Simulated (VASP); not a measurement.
Output of a VASP run:

**OSZICAR**
```
       N       E                     dE             d eps       ncg     rms          rms(c)
DAV:   1     0.169922500256E+03    0.16992E+03   -0.10034E+04  1104   0.112E+03
DAV:   2    -0.100973269697E+02   -0.18002E+03   -0.17292E+03  1392   0.306E+02
DAV:   3    -0.227518805769E+02   -0.12655E+02   -0.12509E+02  1632   0.724E+01
DAV:   4    -0.236518275223E+02   -0.89995E+00   -0.89846E+00  1728   0.163E+01
DAV:   5    -0.236906248166E+02   -0.38797E-01   -0.38796E-01  1568   0.240E+00    0.162E+01
DAV:   6    -0.215339224426E+02    0.21567E+01   -0.61689E+00  1208   0.166E+01    0.775E+00
DAV:   7    -0.214938375370E+02    0.40085E-01   -0.75904E-01  1696   0.488E+00    0.391E+00
DAV:   8    -0.214986571436E+02   -0.48196E-02   -0.91738E-02  1296   0.211E+00    0.652E-01
DAV:   9    -0.214992992856E+02   -0.64214E-03   -0.11893E-02  1512   0.726E-01    0.611E-01
DAV:  10    -0.214995708706E+02   -0.27158E-03   -0.13169E-03  1608   0.280E-01    0.234E-01
DAV:  11    -0.214996799630E+02   -0.10909E-03   -0.37040E-04  1568   0.159E-01    0.104E-01
DAV:  12    -0.214996722146E+02    0.77484E-05   -0.45486E-05  1392   0.583E-02    0.323E-02
DAV:  13    -0.214996886692E+02   -0.16455E-04   -0.27042E-05  1480   0.351E-02    0.153E-02
DAV:  14    -0.214996906333E+02   -0.19641E-05   -0.13980E-06  1184   0.882E-03    0.812E-03
DAV:  15    -0.214996910783E+02   -0.44508E-06   -0.56179E-07  1040   0.492E-03
   1 F= -.21499691E+02 E0= -.21499691E+02  d E =-.855694E-11  mag=     0.0000     0.0000    -0.0000
       N       E                     dE             ncg
       N       E                     dE             ncg
       N       E                     dE             ncg
```

File OUTCAR:
```
------------------------ aborting loop because EDIFF is reached ----------------------------------------
  FORCE on cell =-STRESS in cart. coord.  units (eV):
  Direction    XX          YY          ZZ          XY          YZ          ZX
  --------------------------------------------------------------------------------------
  Total       -0.0051416     -0.0051416      0.0553009      0.0000000     -0.0000000      0.0000000
  in kB       -0.1103942     -0.1103942      1.1873545      0.0000000     -0.0000000      0.0000000
  external PRESSURE =       0.3221887 kB  Pullay stress =       0.0000000 kB
  volume of cell :       74.62
      direct lattice vectors                 reciprocal lattice vectors
     1.843158676 -3.192444496  0.000000000     0.271273443 -0.156619794  0.000000000
     1.843158676  3.192444496  0.000000000     0.271273443  0.156619794  0.000000000
     0.000000000  0.000000000  6.340838237     0.000000000  0.000000000  0.157707855
 POSITION                                       TOTAL-FORCE (eV/Angst)
 -----------------------------------------------------------------------------------
      0.00000      0.00000      0.00000        -0.000000      0.000000      0.000000
      1.84316      1.06415      1.44812         0.000000      0.000000     -0.015479
      1.84316     -1.06415      4.89271         0.000000     -0.000000      0.015479
 -----------------------------------------------------------------------------------
    total drift:                                0.000000     -0.000000     -0.000000
  FREE ENERGIE OF THE ION-ELECTRON SYSTEM (eV)
  ---------------------------------------------------
  free  energy   TOTEN  =       -21.4996910783 eV

  energy  without entropy=      -21.4996910783  energy(sigma->0) =      -21.49969108

 Ion:    1  E_soc:     -0.1371575

 Ion:    2  E_soc:     -0.0021411

 Ion:    3  E_soc:     -0.0021411
```
(Selected blocks of OUTCAR.)

POSCAR:
```
ZrS2
1
    1.8431586760    -3.1924444960     0.0000000000
    1.8431586760     3.1924444960     0.0000000000
    0.0000000000     0.0000000000     6.3408382366
Zr S
1 2
Direct
  0.0000000000   1.0000000000   0.0000000000
  0.3333330000   0.6666670000   0.2283806159
  0.6666670000   0.3333330000   0.7716193841
```

### Question
Reconstruct the remaining input files.

### Answer
Several could match; the one computed here: the input of the run itself, PBE GGA with spin-orbit coupling, plane waves, VASP's PBE PAW potentials (set 64).

### KPOINTS_OPT
```
k-points along high-symmetry lines
5
Line-mode
Reciprocal
  0.000000   0.000000   0.000000 ! GAMMA
  0.500000  -0.000000   0.000000 ! M

  0.500000  -0.000000   0.000000 ! M
  0.333333   0.333333   0.000000 ! K

  0.333333   0.333333   0.000000 ! K
  0.000000   0.000000   0.000000 ! GAMMA

  0.000000   0.000000   0.000000 ! GAMMA
  0.000000   0.000000   0.500000 ! A

  0.000000   0.000000   0.500000 ! A
  0.500000  -0.000000   0.500000 ! L

  0.500000  -0.000000   0.500000 ! L
  0.333333   0.333333   0.500000 ! H

  0.333333   0.333333   0.500000 ! H
  0.000000   0.000000   0.500000 ! A

  0.500000  -0.000000   0.500000 ! L
  0.500000  -0.000000   0.000000 ! M

  0.333333   0.333333   0.500000 ! H
  0.333333   0.333333   0.000000 ! K
```

### KPOINTS
```
Regular mesh
0
G
  6 6 3
```

**INCAR**
```
# general
SYSTEM    =ZrS2
PREC      =Accurate
ENCUT     =400
LREAL     =.False.
LASPH     =.True.

# electronic loop
EDIFF     =1E-6
NELM      =100
ALGO      =Normal
LMAXMIX   =4

# smearing
ISMEAR    =0
SIGMA     =0.05

# functional
GGA       =PE
GGA_COMPAT=.False.

# spin
MAGMOM    =9*0
LSORBIT   =.True.

# output
LWAVE     =.False.
LCHARG    =.False.
```

POTCAR, in this order: Zr_sv S (PBE.64 set). Program: vasp_ncl.

Without a dispersion term in the relaxation, distances and binding between the weakly bound layers, chains or molecules are unreliable, and so is what depends on them.

The compound is ZrS2 in the 1T layered structure. It was relaxed first, which changed the volume by +11 %.
